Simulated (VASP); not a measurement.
Level of theory: PBE GGA, VASP's PBE PAW potentials (set 64) (plane waves; VASP).

Input for VASP

File KPOINTS:
```
Automatic mesh
0
gamma
1 1 1
```

### INCAR
```
NELECT  =  249.0
ISYM  =  0
SIGMA  =  0.05   # width (eV)
ISPIN  =  2   # spin-polarised
ENCUT  =  400
LREAL  =  Auto   # projection in real space or not
LMAXMIX  =  4
LORBIT  =  11
NELMIN  =  4
LHYPERFINE  =  T
LWAVE  =  T
NUPDOWN  =  1
ISMEAR  =  0
LASPH  =  T   # aspherical one-centre terms
SYSTEM  =  Sr8Ti8O23
EDIFF  =  1E-6   # SCF stop (eV)
GGA  =  PE   # PBE
NELM  =  100   # most electronic steps
ALGO  =  Fast   # Davidson, then RMM-DIIS
LCHARG  =  F
PREC  =  Normal
```

**POSCAR**
```
Sr8Ti8O23
1.0
  7.8928197810   0.0000000000   0.0000000000
  0.0000000000   7.8928197810   0.0000000000
  0.0000000000   0.0000000000   7.8928197810
Sr Ti O
8 8 23
Direct
  0.9766132125   0.0025928529   0.9925545865
  0.9860909798   0.0023829944   0.4974940005
  0.9822826800   0.5162310042   0.0002227817
  0.9925219554   0.5077307634   0.4955171624
  0.4936661311   0.0029890751   0.9767343565
  0.5018760727   0.9967534069   0.4943825783
  0.4976107869   0.5248653452   0.9937848083
  0.4992468239   0.5164819698   0.4965726724
  0.2419149251   0.2599667233   0.2309118827
  0.2399782086   0.2601535271   0.7638964243
  0.2378576764   0.7689948042   0.2447008876
  0.2390067394   0.7639850620   0.7350935976
  0.7305212762   0.2621614822   0.2455624627
  0.7347587760   0.2611369787   0.7355013028
  0.7368083981   0.7658252094   0.2399360771
  0.7404205242   0.7605973942   0.7381973781
  0.2592715592   0.0051753724   0.2753197668
  0.0156157376   0.2438549275   0.2807937781
  0.2503688927   0.2513282716   0.9984697896
  0.2612964025   0.0061439922   0.7182079245
  0.0101581111   0.2391038488   0.7218089901
  0.2643655836   0.4879445256   0.2757012664
  0.0085557095   0.7347072956   0.2557929891
  0.2661681565   0.7484229337   0.0061456956
  0.2609061503   0.4903816687   0.7179027207
  0.0060371901   0.7472922413   0.7698779891
  0.2676543105   0.7445149266   0.4997781610
  0.7678534762   0.9959012944   0.2581343703
  0.4963686657   0.2403923380   0.2802992253
  0.7545631712   0.2362316767   0.0079943685
  0.7514572625   0.9961334901   0.7678980332
  0.4948875719   0.2407780497   0.7170563457
  0.7601884055   0.2356974278   0.5019576976
  0.7621254651   0.4923296585   0.2570560085
  0.5070189215   0.7387476606   0.2563645043
  0.7609311888   0.7412327938   0.0086076057
  0.7531068476   0.4943926186   0.7707521056
  0.5055848298   0.7472080195   0.7665155783
  0.7625122241   0.7397153751   0.5051201269
```

POTCAR, in this order: Sr_sv Ti O (PBE.64 set). Program: vasp_gam. Read from the step before: WAVECAR. The INCAR's line for the spin-polarised start is left out here.

The resulting files:

### OUTCAR
```
 ion  position               nearest neighbor table
   1  0.977  0.003  0.993-  31 2.51  30 2.55  28 2.67  36 2.68  26 2.68  21 2.85  19 2.92  23 2.98
                            18 2.98  24 3.04  20 3.12  17 3.16  15 3.30  16 3.34  11 3.41  10 3.42
   2  0.986  0.002  0.497-  28 2.56  33 2.56  18 2.57  21 2.58  39 2.72  17 2.78  20 2.78  31 2.83
                            23 2.85  26 2.95  27 3.01  16 3.32  12 3.32  11 3.36  15 3.39  14 3.41
   3  0.982  0.516  0.000-  36 2.49  37 2.57  26 2.58  23 2.66  34 2.68  30 2.85  24 2.90  19 2.97
                            18 3.10  21 3.11  22 3.12  25 3.14  15 3.35   9 3.41  16 3.41  10 3.42
   4  0.993  0.508  0.496-  39 2.58  23 2.61  34 2.62  18 2.69  25 2.75  22 2.76  21 2.78  33 2.82
                            27 2.87  26 2.88  37 2.88  12 3.38  14 3.39  16 3.41  11 3.45  13 3.45
   5  0.494  0.003  0.977-  38 2.61  31 2.62  24 2.70  20 2.74  19 2.75  30 2.77  32 2.78  36 2.96
                            17 3.00  35 3.04  29 3.04  28 3.10  10 3.31  16 3.32  12 3.35  14 3.38
   6  0.502  0.997  0.494-  29 2.56  17 2.58  20 2.59  32 2.61  27 2.72  35 2.77  33 2.78  28 2.81
                            39 2.89  38 2.91  31 2.92  16 3.27  15 3.29  12 3.36  14 3.37  11 3.38
   7  0.498  0.525  0.994-  38 2.51  24 2.54  35 2.67  37 2.69  36 2.69  25 2.88  22 2.90  19 2.91
                            34 2.96  30 3.05  32 3.13  29 3.19  15 3.31  16 3.35  13 3.41  10 3.43
   8  0.499  0.516  0.497-  22 2.55  27 2.57  25 2.58  35 2.58  39 2.73  29 2.77  32 2.79  38 2.80
                            34 2.81  37 2.95  33 3.03  16 3.31  14 3.33  13 3.36  15 3.39  12 3.40
   9  0.242  0.260  0.231-  18 1.83  19 1.84  22 1.84  17 2.05  29 2.05   3 3.41   7 3.46   1 3.47
                             4 3.47   5 3.48   8 3.55   2 3.55   6 3.58
  10  0.240  0.260  0.764-  21 1.85  19 1.85  25 1.86  20 2.04  32 2.05   5 3.31   3 3.42   1 3.42
                             7 3.43   4 3.48   2 3.55   8 3.57   6 3.62
  11  0.238  0.769  0.245-  23 1.83  17 1.89  24 1.90  27 2.04  35 2.14  22 2.24   2 3.36   6 3.38
                             1 3.41   3 3.43   7 3.44   4 3.45   5 3.46   8 3.49
  12  0.239  0.764  0.735-  26 1.86  27 1.88  20 1.92  38 2.12  24 2.15  25 2.17   2 3.32   5 3.35
                             6 3.36   4 3.38   8 3.40   7 3.45   1 3.46   3 3.51
...
```

**OSZICAR**
```
       N       E                     dE             d eps       ncg     rms          rms(c)
DAV:   1    -0.310285773071E+03   -0.31029E+03   -0.62106E-05  1020   0.223E-02    0.170E-02
RMM:   2    -0.310285772861E+03    0.20950E-06   -0.42060E-05   609   0.163E-02    0.236E-02
RMM:   3    -0.310285768844E+03    0.40178E-05   -0.95717E-06   522   0.102E-02    0.364E-03
RMM:   4    -0.310285768886E+03   -0.42579E-07   -0.20062E-06   461   0.321E-03
   1 F= -.31028577E+03 E0= -.31028577E+03  d E =-.499942E-06  mag=     1.0000
```

### OUTCAR
```
------------------------ aborting loop because EDIFF is reached ----------------------------------------
  FORCE on cell =-STRESS in cart. coord.  units (eV):
  Direction    XX          YY          ZZ          XY          YZ          ZX
  --------------------------------------------------------------------------------------
  Total       -6.2027850     -7.6407825     -6.1503616     -1.9433810     -0.9173118      0.9101247
  in kB      -20.2116027    -24.8972774    -20.0407824     -6.3324530     -2.9890350      2.9656160
  external PRESSURE =     -21.7165542 kB  Pullay stress =       0.0000000 kB
  volume of cell :      491.70
      direct lattice vectors                 reciprocal lattice vectors
     7.892819781  0.000000000  0.000000000     0.126697432  0.000000000  0.000000000
     0.000000000  7.892819781  0.000000000     0.000000000  0.126697432  0.000000000
     0.000000000  0.000000000  7.892819781     0.000000000  0.000000000  0.126697432
 POSITION                                       TOTAL-FORCE (eV/Angst)
 -----------------------------------------------------------------------------------
      7.70823      0.02046      7.83405         0.001619      0.009621      0.000504
      7.78304      0.01881      3.92663        -0.005726      0.007734      0.005456
      7.75298      4.07452      0.00176         0.007076      0.004350      0.001025
      7.83380      4.00743      3.91103        -0.002101      0.004539      0.007332
      3.89642      0.02359      7.70919         0.016181      0.003708     -0.000025
      3.96122      7.86720      3.90207         0.002212      0.003072      0.010403
      3.92755      4.14267      7.84376        -0.009163      0.004927     -0.006238
      3.94047      4.07650      3.91936        -0.003273      0.008402      0.007523
      1.90939      2.05187      1.82255        -0.014010     -0.006894     -0.019129
      1.89410      2.05334      6.02930         0.012486      0.005838      0.004217
      1.87737      6.06954      1.93138         0.004811     -0.002605      0.011466
      1.88644      6.03000      5.80196        -0.000872     -0.015975      0.014945
      5.76587      2.06919      1.93818         0.008177     -0.008444     -0.007398
      5.79932      2.06111      5.80518         0.005539      0.005026     -0.000888
      5.81550      6.04452      1.89377        -0.001612     -0.008568     -0.001449
      5.84401      6.00326      5.82646         0.005546     -0.005253      0.016824
      2.04638      0.04085      2.17305        -0.004762     -0.006521     -0.015667
      0.12325      1.92470      2.21625        -0.011770     -0.000265      0.001730
      1.97612      1.98369      7.88074        -0.004232      0.014925      0.014847
      2.06237      0.04849      5.66869         0.009339     -0.000155      0.011743
      0.08018      1.88720      5.69711         0.009247     -0.005207     -0.006482
      2.08659      3.85126      2.17606        -0.008191      0.017719      0.002145
      0.06753      5.79891      2.01893        -0.010203      0.002534     -0.005099
      2.10082      5.90717      0.04851         0.004267      0.005940      0.006611
      2.05929      3.87049      5.66628         0.008395     -0.013158     -0.004368
      0.04765      5.89824      6.07651        -0.016241     -0.005890     -0.003065
      2.11255      5.87632      3.94466         0.004918      0.005623      0.015201
      6.06053      7.86047      2.03741        -0.000861     -0.007614     -0.011907
      3.91775      1.89737      2.21235         0.004677      0.006180     -0.015145
      5.95563      1.86453      0.06310        -0.008370     -0.005501     -0.001881
      5.93112      7.86230      6.06088         0.010970     -0.016115     -0.014042
      3.90606      1.90042      5.65960        -0.001848     -0.007329      0.007701
      6.00003      1.86032      3.96186        -0.021555     -0.004452     -0.002515
      6.01532      3.88587      2.02890         0.003979      0.005419     -0.014008
      4.00181      5.83080      2.02344         0.001702      0.002325     -0.001555
      6.00589      5.85042      0.06794        -0.008386      0.005923     -0.000557
      5.94414      3.90215      6.08341         0.010821      0.001846     -0.004108
      3.99049      5.89758      6.04997         0.004830     -0.004942     -0.009272
      6.01837      5.83844      3.98682        -0.003614     -0.000764      0.005123
 -----------------------------------------------------------------------------------
    total drift:                               -0.019178      0.012039      0.014808
  FREE ENERGIE OF THE ION-ELECTRON SYSTEM (eV)
  ---------------------------------------------------
  free  energy   TOTEN  =      -310.2857688861 eV

  energy  without entropy=     -310.2857683861  energy(sigma->0) =     -310.28576864

 total charge

# of ion       s       p       d       tot
------------------------------------------
    1        1.998   5.786   0.199   7.983
    2        2.000   5.795   0.207   8.002
    3        1.998   5.786   0.200   7.984
    4        1.997   5.790   0.193   7.980
    5        1.996   5.784   0.192   7.972
    6        2.000   5.796   0.208   8.004
    7        1.998   5.786   0.199   7.983
    8        2.000   5.795   0.208   8.003
    9        0.582   1.062   2.908   4.552
   10        0.561   1.038   2.867   4.465
   11        0.546   1.052   2.721   4.318
   12        0.524   0.995   2.687   4.206
   13        0.548   1.050   2.728   4.326
   14        0.531   1.009   2.699   4.239
   15        0.572   1.114   2.826   4.512
   16        0.553   1.075   2.760   4.388
   17        1.590   3.469   0.000   5.059
   18        1.594   3.454   0.000   5.047
   19        1.593   3.510   0.000   5.103
   20        1.587   3.471   0.000   5.058
   21        1.590   3.464   0.000   5.054
   22        1.592   3.456   0.000   5.048
   23        1.591   3.479   0.000   5.071
   24        1.587   3.465   0.000   5.052
   25        1.590   3.463   0.000   5.052
   26        1.589   3.480   0.000   5.069
   27        1.590   3.490   0.000   5.080
   28        1.592   3.485   0.000   5.077
   29        1.591   3.470   0.000   5.061
   30        1.587   3.463   0.000   5.050
   31        1.589   3.487   0.000   5.076
   32        1.588   3.472   0.000   5.060
   33        1.591   3.488   0.000   5.079
   34        1.591   3.476   0.000   5.068
   35        1.592   3.485   0.000   5.077
   36        1.591   3.496   0.000   5.086
   37        1.589   3.479   0.000   5.068
   38        1.589   3.488   0.000   5.077
   39        1.590   3.488   0.000   5.078
--------------------------------------------------
tot         56.977 134.689  23.802 215.468

 magnetization (x)

# of ion       s       p       d       tot
...
```
(Selected blocks of OUTCAR.)

At this cut-off the stress carries a Pulay error, which pulls relaxed volumes low. The cell is charged, with a uniform compensating background.  The supercell is sampled at Γ alone, which is coarse: total energies, pressure and levels can be off, energies of defects by several tenths of an eV. The run has a spin-polarised start.

The cell is a 2×2×2 supercell of cubic perovskite SrTiO3 with one oxygen atom removed, charge +1. Its atoms have moved well off the cubic sites, with Ti off-centre among its oxygen neighbours, so the host around the vacancy is no longer the cubic phase.
